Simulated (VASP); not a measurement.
Here is the system:

```xyz
3
Lattice="0.0000 3.1642 3.1642 3.1642 0.0000 3.1642 3.1642 3.1642 0.0000" Properties=species:S:1:pos:R:3 pbc="T T T"
Mg     1.5821     1.5821     1.5821
Mg     4.7463     4.7463     4.7463
Si     6.3284     6.3284     6.3284
```

Calculation: r2SCAN meta-GGA, VASP's PBE PAW potentials (set 64) (plane waves; VASP 6.6.1). Settings: 480 eV cut-off, 6×6×6 Γ-centred mesh, Gaussian smearing of 0.050 eV, potentials Mg Si.

Energy and stress use the plane-wave basis of the starting cell.

Q: The ions, cell shape and volume at an external pressure of 30.0 GPa are relaxed. Predict the relaxed structure.

A: 
```xyz
3
Lattice="0.0000 2.8736 2.8736 2.8736 0.0000 2.8736 2.8736 2.8736 0.0000" Properties=species:S:1:pos:R:3 pbc="T T T"
Mg     1.4368     1.4368     1.4368
Mg     4.3104     4.3104     4.3104
Si     0.0000     0.0000     0.0000
```
Space group Fm-3m (225), at a tolerance of 0.03 Å.

Q: How do energy and volume change from the first to the last step?

A: The energy (σ→0) changes by +392.0 meV/atom and the volume by -25.1 %, in 5 ionic steps.

The compound is Mg2Si in the antifluorite structure. This run relaxes it under an external pressure of 30 GPa. Symmetry was kept, so distortions that lower it aren't found. The k-mesh is coarse (spacing up to 0.32 per Å, 2π included), so the numbers may not be converged in it.
